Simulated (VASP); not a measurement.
# AlRh3 (P6mm) in VASP: a series of runs

Runs on AlRh3. Level: PBE. Tasks: single point.

All numbers are computed with VASP 6.6.1; they aren't measurements. Logs are shortened: lines on timing, memory, paths and dates and some standing lists are left out, and cuts for length are marked.

## (1) The cell of the first run

It takes space group P6mm (No. 183, hexagonal). The conventional cell has a = 3.915 Å, b = 3.915 Å, c = 4.724 Å, α = 90.00°, β = 90.00°, γ = 120.00°. Al (site symmetry 6mm) has 8 Rh at 2.07 to 2.69 Å within 2.7 Å. Within 2.7 Å of Rh (site symmetry 6mm) lie 2 Al at 2.07 to 2.66 Å and 6 Rh at 2.56 Å. Rh (site symmetry 3m) has 6 Rh at 2.26 to 2.56 Å and 3 Al at 2.69 Å within 3.0 Å.

The cell was generated, and may not be a known phase.

## (2) Single point, PBE

INCAR reads:

```
SYSTEM = AlRh3
PREC = Accurate
ENCUT = 500
EDIFF = 1E-6
ISMEAR = 0
SIGMA = 0.1
LREAL = .FALSE.
LASPH = .TRUE.
NELM = 120
ALGO = Normal
ISIF = 2
LWAVE = .FALSE.
LCHARG = .FALSE.
GGA = PE
NBANDS = 32
GGA_COMPAT = .FALSE.
```

KPOINTS reads:

```
regular mesh
0
G
  6 6 4
  0 0 0
```

POSCAR reads:

```
AlRh3
1.0
    3.9146302000      0.0000000000      0.0000000000
   -1.9573151000      3.3901692000      0.0000000000
    0.0000000000      0.0000000000      4.7244824400
Al Rh
1 3
Direct
    0.0000000000      0.0000000000      0.9162149200
    0.0000000000      0.0000000000      0.3539330000
    0.3333333300      0.6666666700      0.6085706800
    0.6666666700      0.3333333300      0.6085706800
```

Potentials or basis: VASP PAW PBE potentials, release 64 (Al, Rh_pv).

Command:

```
cat potpaw_PBE.64/Al/POTCAR potpaw_PBE.64/Rh_pv/POTCAR > POTCAR
mpirun -np 1 vasp_std > vasp.out
```

OUTCAR:

```text
SYSTEM = AlRh3
   PREC = Accurate
   ENCUT = 500
   EDIFF = 1E-6
   ISMEAR = 0
   LREAL = .FALSE.
   LASPH = .TRUE.
   NELM = 120
   ISIF = 2
   GGA = PE

 ion  position               nearest neighbor table
   1  0.000  0.000  0.916-   2 2.07   2 2.66   4 2.69   3 2.69   4 2.69   3 2.69   4 2.69   3 2.69

   2  0.000  0.000  0.354-   1 2.07   3 2.56   4 2.56   4 2.56   3 2.56   4 2.56   3 2.56   1 2.66

   3  0.333  0.667  0.609-   4 2.26   4 2.26   4 2.26   2 2.56   2 2.56   2 2.56   1 2.69   1 2.69
                             1 2.69
   4  0.667  0.333  0.609-   3 2.26   3 2.26   3 2.26   2 2.56   2 2.56   2 2.56   1 2.69   1 2.69
                             1 2.69

  LATTYP: Found a hexagonal cell.
 ALAT       =     3.9146302000
 C/A-ratio  =     1.2068783509

  Lattice vectors:

 A1 = (   3.9146302000,   0.0000000000,   0.0000000000)
 A2 = (  -1.9573151000,   3.3901692000,   0.0000000000)
 A3 = (   0.0000000000,   0.0000000000,   4.7244824400)

Analysis of symmetry for initial positions (statically):
=====================================================================
 Subroutine PRICEL returns:
 Original cell was already a primitive cell.

 Routine SETGRP: Setting up the symmetry group for a
 hexagonal supercell.

 Subroutine GETGRP returns: Found 12 space group operations
 (whereof 12 operations were pure point group operations)
 out of a pool of 24 trial point group operations.

The static configuration has the point symmetry C_6v.

Analysis of symmetry for dynamics (positions and initial velocities):
=====================================================================
 Subroutine PRICEL returns:
 Original cell was already a primitive cell.

 Routine SETGRP: Setting up the symmetry group for a
 hexagonal supercell.

 Subroutine GETGRP returns: Found 12 space group operations
 (whereof 12 operations were pure point group operations)
 out of a pool of 24 trial point group operations.

The dynamic configuration has the point symmetry C_6v.

 Subroutine INISYM returns: Found 12 space group operations
 (whereof 12 operations are pure point group operations),
 and found     1 'primitive' translations

----------------------------------------------------------------------------------------

                                     Primitive cell

  volume of cell :      62.6998

  direct lattice vectors                    reciprocal lattice vectors
     3.914630200  0.000000000  0.000000000     0.255451971  0.147485264  0.000000000
    -1.957315100  3.390169200  0.000000000     0.000000000  0.294970528  0.000000000
     0.000000000  0.000000000  4.724482440     0.000000000  0.000000000  0.211663397

  length of vectors
     3.914630200  3.914630200  4.724482440     0.294970528  0.294970528  0.211663397

  position of ions in fractional coordinates (direct lattice)
     0.000000000  0.000000000  0.916214920
     0.000000000  0.000000000  0.353933000
     0.333333330  0.666666670  0.608570680
     0.666666670  0.333333330  0.608570680

  ion indices of the primitive-cell ions
   primitive index   ion index
                 1           1
                 2           2
                 3           3
                 4           4

----------------------------------------------------------------------------------------

 KPOINTS: regular mesh

Automatic generation of k-mesh.
 Grid dimensions read from file:
 generate k-points for:    6    6    4

 Generating k-lattice:

  Cartesian coordinates                     Fractional coordinates (reciprocal lattice)
     0.042575328  0.024580877  0.000000000     0.166666667  0.000000000  0.000000000
     0.000000000  0.049161755  0.000000000     0.000000000  0.166666667  0.000000000
     0.000000000  0.000000000  0.052915849     0.000000000  0.000000000  0.250000000

  Length of vectors
     0.049161755  0.049161755  0.052915849

  Shift w.r.t. Gamma in fractional coordinates (k-lattice)
     0.000000000  0.000000000  0.000000000

 Subroutine IBZKPT returns following result:
 ===========================================

 Found     21 irreducible k-points:

 Following reciprocal coordinates:
            Coordinates               Weight
  0.000000  0.000000  0.000000      1.000000
  0.166667  0.000000  0.000000      6.000000
  0.333333 -0.000000  0.000000      6.000000
  0.500000  0.000000  0.000000      3.000000
  0.166667  0.166667  0.000000      6.000000
  0.333333  0.166667  0.000000     12.000000
[... 13 lines left out ...]
  0.333333  0.166667  0.500000     12.000000
  0.333333  0.333333  0.500000      2.000000
   k-points           NKPTS =     21   k-points in BZ     NKDIM =     21   number of bands    NBANDS=     32
   number of dos      NEDOS =    301   number of ions     NIONS =      4
   total plane-waves  NPLWV =  32400
   dimension x,y,z NGX =    30 NGY =   30 NGZ =   36
   dimension x,y,z NGXF=    60 NGYF=   60 NGZF=   72
   ions per type =               1   3
   NGX,Y,Z   is equivalent  to a cutoff of  12.74, 12.74, 12.67 a.u.
   NGXF,Y,Z  is equivalent  to a cutoff of  25.48, 25.48, 25.34 a.u.
 SYSTEM =  AlRh3
   PREC   = accura    normal or accurate (medium, high low for compatibility)
   ISTART =      0    job   : 0-new  1-cont  2-samecut
   ICHARG =      2    charge: 1-file 2-atom 10-const
   ISPIN  =      1    spin polarized calculation?
   LNONCOLLINEAR =      F non collinear calculations
   LSORBIT =      F    spin-orbit coupling
   LASPH  =      T    aspherical Exc in radial PAW
   ENCUT  =  500.0 eV  36.75 Ry    6.06 a.u.   7.14  7.14  8.61*2*pi/ulx,y,z
   NELM   =    120;   NELMIN=  2; NELMDL= -5     # of ELM steps
   EDIFF  = 0.1E-05   stopping-criterion for ELM
   LREAL  =      F    real-space projection
   EDIFFG = 0.1E-04   stopping-criterion for IOM
   NSW    =      0    number of steps for IOM
   IBRION =     -1    ionic relax: 0-MD 1-quasi-New 2-CG
   NFREE  =      0    steps in history (QN), initial steepest desc. (CG)
   ISIF   =      2    stress and relaxation
   ISYM   =      2    0-nonsym 1-usesym 2-fastsym
   POTIM  = 0.5000    time-step for ionic-motion
   TEBEG  =    0.0;   TEEND  =   0.0 temperature during run
   PSTRESS=    0.0 pullay stress
   NELECT =      48.0000    total number of electrons
   NUPDOWN=      -1.0000    fix difference up-down
   EMIN   =  10.00;   EMAX   =-10.00  energy-range for DOS
   EFERMI =   0.00;   METHOD = LEGACY
   ISMEAR =     0;   SIGMA  =   0.10  broadening in eV -4-tet -1-fermi 0-gaus
   EFERMI_NEDOS =   21; number of points for ismear=-14 and -15
   IALGO  =     38    algorithm
   IMIX   =      4    mixing-type and parameters
     AMIX     =   0.40;   BMIX     =  1.00
     AMIX_MAG =   1.60;   BMIX_MAG =  1.00
  volume/ion in A,a.u.               =      15.67       105.78
  Fermi-wavevector in a.u.,A,eV,Ry     =   1.497614  2.830079 30.515781  2.242847
  Thomas-Fermi vector in A             =   2.609479
   LORBIT       =      0    0 simple, 1 ext, 2 COOP (PROOUT), +10 PAW based schemes
   GGA     = PE    functional components
   LHFCALC =     F    Hartree Fock is set to
   AEXX    =    0.0000 exact exchange contribution
   IVDW    =     0    specifies the selected vdW correction
   LEPSILON=     F    determine dielectric tensor
   LRPA    =     F    only Hartree local field effects (RPA)
 non-spin polarized calculation
 Gauss-broadening in eV      SIGMA  =   0.10
  energy-cutoff  :      500.00
  volume of cell :       62.70
 maximum number of plane-waves:      1614
 NGX is ok and might be reduce to    30
   NGX = 15   NGY = 15   NGZ = 17

 number of electron      47.9999992 magnetization

 Free energy of the ion-electron system (eV)
  ---------------------------------------------------
  ext. energy  EPLUGINS =         0.00000000
  ---------------------------------------------------
  free energy    TOTEN  =       -22.29002045 eV

  energy without entropy =      -22.26208127  energy(sigma->0) =      -22.27605086

 E-fermi :   9.3425     XC(G=0): -12.0761

 val. band max:        9.3414590236   @ k =   0.1667   0.0000   0.2500
 cond. band min:       9.3571962272   @ k =   0.3333   0.1667   0.2500
 fundamental gap:      0.0157372036
 Fermi energy:         9.3425204595

 k-point     1 :       0.0000    0.0000    0.0000
  band No.  band energies     occupation
      1     -38.4398      2.00000
      2     -38.4398      2.00000
      3     -37.4743      2.00000
      4     -37.2629      2.00000
      5     -37.2629      2.00000
      6     -37.1071      2.00000
[... 24 lines left out ...]
     31      17.9790      0.00000
     32      17.9790      0.00000

 k-point     2 :       0.1667    0.0000    0.0000
  band No.  band energies     occupation
      1     -38.4794      2.00000
      2     -38.3907      2.00000
      3     -37.4631      2.00000
      4     -37.3002      2.00000
      5     -37.2087      2.00000
      6     -37.1286      2.00000
[... 24 lines left out ...]
     31      19.1866      0.00000
     32      19.2383      0.00000

 k-point     3 :       0.3333   -0.0000    0.0000
  band No.  band energies     occupation
      1     -38.5507      2.00000
      2     -38.2638      2.00000
      3     -37.4382      2.00000
      4     -37.4023      2.00000
      5     -37.1862      2.00000
      6     -37.1027      2.00000
[... 24 lines left out ...]
     31      17.8731      0.00000
     32      18.5809      0.00000

 k-point     4 :       0.5000    0.0000    0.0000
  band No.  band energies     occupation
      1     -38.5834      2.00000
      2     -38.1740      2.00000
      3     -37.5100      2.00000
      4     -37.3888      2.00000
      5     -37.2283      2.00000
      6     -37.0485      2.00000
[... 24 lines left out ...]
     31      16.5489      0.00000
     32      17.7488      0.00000

 k-point     5 :       0.1667    0.1667    0.0000
  band No.  band energies     occupation
      1     -38.5422      2.00000
      2     -38.2850      2.00000
      3     -37.4401      2.00000
      4     -37.3950      2.00000
      5     -37.1741      2.00000
      6     -37.1157      2.00000
[... 479 lines left out ...]
     31      15.8013      0.00000
     32      20.2790      0.00000

 k-point    19 :       0.1667    0.1667    0.5000
  band No.  band energies     occupation
      1     -38.5423      2.00000
      2     -38.2849      2.00000
      3     -37.4401      2.00000
      4     -37.3959      2.00000
      5     -37.1743      2.00000
      6     -37.1156      2.00000
[... 24 lines left out ...]
     31      17.9134      0.00000
     32      18.5578      0.00000

 k-point    20 :       0.3333    0.1667    0.5000
  band No.  band energies     occupation
      1     -38.6020      2.00000
      2     -38.1145      2.00000
      3     -37.5769      2.00000
      4     -37.3852      2.00000
      5     -37.2390      2.00000
      6     -37.0281      2.00000
[... 24 lines left out ...]
     31      17.8391      0.00000
     32      20.5781      0.00000

 k-point    21 :       0.3333    0.3333    0.5000
  band No.  band energies     occupation
      1     -38.6330      2.00000
      2     -37.8508      2.00000
      3     -37.8508      2.00000
      4     -37.3168      2.00000
      5     -37.3168      2.00000
      6     -36.9871      2.00000
[... 24 lines left out ...]
     31      20.2578      0.00000
     32      20.2578      0.00000

------------------------ aborting loop because EDIFF is reached ----------------------------------------

  FORCE on cell =-STRESS in cart. coord.  units (eV):
  Direction    XX          YY          ZZ          XY          YZ          ZX
  --------------------------------------------------------------------------------------
  -------------------------------------------------------------------------------------
  Total       19.4475899     19.4475899     13.7380262      0.0000000     -0.0000000      0.0000000
  in kB      496.9469322    496.9469323    351.0496694      0.0000000     -0.0000000      0.0000000
  external PRESSURE =     448.3145113 kB  Pullay stress =       0.0000000 kB

 VOLUME and BASIS-vectors are now :
 -----------------------------------------------------------------------------
  energy-cutoff  :      500.00
  volume of cell :       62.70
      direct lattice vectors                 reciprocal lattice vectors
     3.914630200  0.000000000  0.000000000     0.255451971  0.147485264  0.000000000
    -1.957315100  3.390169200  0.000000000     0.000000000  0.294970528  0.000000000
     0.000000000  0.000000000  4.724482440     0.000000000  0.000000000  0.211663397

 POSITION                                       TOTAL-FORCE (eV/Angst)
 -----------------------------------------------------------------------------------
      0.00000      0.00000      4.32864        -0.000000      0.000000     -4.133904
      0.00000      0.00000      1.67215        -0.000000     -0.000000      2.516501
     -0.00000      2.26011      2.87518         0.000000      0.000000      0.808702
      1.95732      1.13006      2.87518        -0.000000      0.000000      0.808702
 -----------------------------------------------------------------------------------
    total drift:                                0.000000      0.000000     -0.002320

  FREE ENERGIE OF THE ION-ELECTRON SYSTEM (eV)
  ---------------------------------------------------
  free  energy   TOTEN  =       -22.2900204452 eV

  energy  without entropy=      -22.2620812730  energy(sigma->0) =      -22.27605086
```

Run time: 72 s. Hardware: 1 thread of Intel Xeon 8259CL, shared host; peak memory 0.19 GiB.

What came out:

* Free energy: -22.2900 eV
* Pressure: 44.8 GPa
* Largest force: 4.134 eV/Å
* Band gap on the k mesh: zero (bands 24 and 25 overlap by 0.51 eV)

Forces on the atoms (eV/Å):
```
Al   0.000  0.000 -4.134
Rh   0.000  0.000  2.517
Rh   0.000  0.000  0.809
Rh   0.000  0.000  0.809
```

Levels at points of the mesh, in eV from the Fermi level:
```tsv
k point	band 22	band 23	band 24	band 25	band 26	band 27
(0.00, 0.00, 0.00)	-1.05	-0.71	-0.21	-0.21	0.43	2.37
(0.50, 0.00, 0.00)	-1.48	-0.71	-0.35	1.19	1.32	1.72
(0.00, 0.00, 0.50)	-0.81	-0.81	-0.55	-0.37	-0.37	6.99
(0.50, 0.00, 0.50)	-1.64	-0.36	-0.26	1.17	1.33	1.33
```

Caveat: the stress differs along the axes, from 35 to 50 GPa; forces of over 1 eV/Å act on the atoms, so gaps and moduli don't describe the material at rest.

## (3) Single point, PBE

This run uses another cell than the first one, of 19.12 Å³/atom.

INCAR reads:

```
PREC = Accurate
ENCUT = 500
EDIFF = 1E-6
ISMEAR = 0
SIGMA = 0.1
LREAL = False
LASPH = True
NELM = 120
ALGO = Normal
ISIF = 2
LWAVE = False
LCHARG = False
GGA = PE
NBANDS = 32
GGA_COMPAT = False
```

KPOINTS reads:

```
regular mesh
0
Gamma
  6 6 4
```

POSCAR reads:

```
AlRh3
1.0
    4.2381178022      0.0000000000      0.0000000000
   -2.1190589011      3.6703176809      0.0000000000
    0.0000000000      0.0000000000      4.9154938878
Al Rh
1 3
Direct
    0.0000000000      0.0000000000      0.8785992362
    0.0000000000      0.0000000000      0.3718103184
    0.3333333333      0.6666666667      0.6184398627
    0.6666666667      0.3333333333      0.6184398627
```

Potentials or basis: VASP PAW PBE potentials, release 64 (Al, Rh_pv).

Command:

```
cat potpaw_PBE.64/Al/POTCAR potpaw_PBE.64/Rh_pv/POTCAR > POTCAR
mpirun -np 1 vasp_std > vasp.out
```

OUTCAR:

```text
PREC = Accurate
   ENCUT = 500
   EDIFF = 1E-6
   ISMEAR = 0
   LREAL = False
   LASPH = True
   NELM = 120
   ISIF = 2
   GGA = PE

 ion  position               nearest neighbor table
   1  0.000  0.000  0.879-   2 2.42   2 2.49   4 2.76   3 2.76   3 2.76   4 2.76   4 2.76   3 2.76

   2  0.000  0.000  0.372-   1 2.42   1 2.49   3 2.73   4 2.73   3 2.73   4 2.73   4 2.73   3 2.73

   3  0.333  0.667  0.618-   4 2.45   4 2.45   4 2.45   2 2.73   2 2.73   2 2.73   1 2.76   1 2.76
                             1 2.76
   4  0.667  0.333  0.618-   3 2.45   3 2.45   3 2.45   2 2.73   2 2.73   2 2.73   1 2.76   1 2.76
                             1 2.76

  LATTYP: Found a hexagonal cell.
 ALAT       =     4.2381178022
 C/A-ratio  =     1.1598294614

  Lattice vectors:

 A1 = (   4.2381178022,   0.0000000000,   0.0000000000)
 A2 = (  -2.1190589011,   3.6703176809,   0.0000000000)
 A3 = (   0.0000000000,   0.0000000000,   4.9154938878)

Analysis of symmetry for initial positions (statically):
=====================================================================
 Subroutine PRICEL returns:
[... 171 lines left out ...]

 E-fermi :   6.6193     XC(G=0): -10.9877

 val. band max:        6.6009191697   @ k =   0.3333   0.1667   0.2500
 cond. band min:       6.6262482838   @ k =   0.1667   0.0000   0.0000
 fundamental gap:      0.0253291141
 Fermi energy:         6.6193301694

 k-point     1 :       0.0000    0.0000    0.0000
  band No.  band energies     occupation
      1     -40.1502      2.00000
      2     -40.1502      2.00000
      3     -39.5514      2.00000
      4     -39.5514      2.00000
      5     -39.4677      2.00000
      6     -39.3000      2.00000
[... 724 lines left out ...]
     31      16.5251      0.00000
     32      16.5251      0.00000

------------------------ aborting loop because EDIFF is reached ----------------------------------------

  FORCE on cell =-STRESS in cart. coord.  units (eV):
  Direction    XX          YY          ZZ          XY          YZ          ZX
  --------------------------------------------------------------------------------------
  -------------------------------------------------------------------------------------
  Total        0.0291886      0.0291886      0.0324977      0.0000000     -0.0000000      0.0000000
  in kB        0.6116177      0.6116177      0.6809557      0.0000000     -0.0000000      0.0000000
  external PRESSURE =       0.6347304 kB  Pullay stress =       0.0000000 kB

 VOLUME and BASIS-vectors are now :
 -----------------------------------------------------------------------------
  energy-cutoff  :      500.00
  volume of cell :       76.46
      direct lattice vectors                 reciprocal lattice vectors
     4.238117802  0.000000000  0.000000000     0.235953800  0.136227990  0.000000000
    -2.119058901  3.670317681  0.000000000     0.000000000  0.272455980  0.000000000
     0.000000000  0.000000000  4.915493888     0.000000000  0.000000000  0.203438357

 POSITION                                       TOTAL-FORCE (eV/Angst)
 -----------------------------------------------------------------------------------
      0.00000      0.00000      4.31875        -0.000000      0.000000     -0.008158
      0.00000      0.00000      1.82763         0.000000      0.000000      0.007380
     -0.00000      2.44688      3.03994        -0.000000     -0.000000      0.000389
      2.11906      1.22344      3.03994        -0.000000      0.000000      0.000389
 -----------------------------------------------------------------------------------
    total drift:                                0.000000      0.000000      0.000695

  FREE ENERGIE OF THE ION-ELECTRON SYSTEM (eV)
  ---------------------------------------------------
  free  energy   TOTEN  =       -24.3313527469 eV

  energy  without entropy=      -24.3032783974  energy(sigma->0) =      -24.31731557
```

stdout:

```text
POSCAR found type information on POSCAR AlRh
 POSCAR found :  2 types and       4 ions
 scaLAPACK will be used
 LDA part: xc-table for (Slater+PW92), standard interpolation
 POSCAR, INCAR and KPOINTS ok, starting setup
 FFT: planning ... GRIDC
 FFT: planning ... GRID_SOFT
 FFT: planning ... GRID
 WAVECAR not read
 entering main loop
```

It took 68 s on 1 thread of Intel Xeon 8259CL, shared host; peak memory 0.2 GiB.

What came out:

- Free energy: -24.3314 eV
- Pressure: 0.1 GPa
- Largest force: 0.008 eV/Å
- Band gap on the k mesh: zero (bands 24 and 25 overlap by 0.27 eV)

Forces on the atoms (eV/Å):
```
Al   0.000  0.000 -0.008
Rh   0.000  0.000  0.007
Rh   0.000  0.000  0.000
Rh   0.000  0.000  0.000
```

The gap in the log of VASP goes by the Fermi energy; the results here count the filled bands.